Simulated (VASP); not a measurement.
Here is a VASP 6.6.1 calculation.

INCAR

```
SYSTEM = Ga2SnO
PREC = Normal ; ENCUT = 520
EDIFF = 1E-4 ; ISMEAR = 0
SIGMA = 0.15 ; LREAL = .FALSE.
LASPH = .TRUE. ; NELM = 60
ALGO = Fast ; ISIF = 3
LWAVE = .FALSE. ; LCHARG = .FALSE.
GGA = PE ; IBRION = 2
NSW = 24 ; EDIFFG = -0.08
```

The input KPOINTS:

```
Automatic mesh
0
G
  6 6 2
  0 0 0
```

Contents of POSCAR:

```
Ga2SnO
1.0
    3.1440678300      0.0000000000      0.0000000000
   -1.5720339200      2.7228426100      0.0000000000
    0.0000000000      0.0000000000      8.2353791900
Ga Sn O
2 1 1
Direct
    0.0000000000      0.0000000000      0.6789465000
    0.0000000000      0.0000000000      0.3210535000
    0.0000000000      0.0000000000      0.0000000000
    0.3333333300      0.6666666700      0.5000000000
```

Potentials or basis: VASP PAW PBE potentials, release 64 (Ga_d, Sn_d, O).

Launch:

```bash
$ cat potpaw_PBE.64/Ga_d/POTCAR potpaw_PBE.64/Sn_d/POTCAR potpaw_PBE.64/O/POTCAR > POTCAR
$ mpirun -np 1 vasp_std > vasp.out
```

(1) Estimate the relaxed cell.

(2) Estimate the relaxed volume.

Answers

(1) a = 3.113 Å, b = 3.113 Å, c = 8.926 Å, α = 90.00°, β = 90.00°, γ = 120.00°.

(2) 18.73 Å³/atom.

Caveat: the k mesh is coarse (spacing up to 0.38 Å⁻¹), so the values aren't converged.

Run time: the PBE cell relaxation behind this (4 atoms in its input) took 61 s of wall time on one MPI rank of Intel Xeon Platinum 8488C (Sapphire Rapids). The host was shared with other jobs.
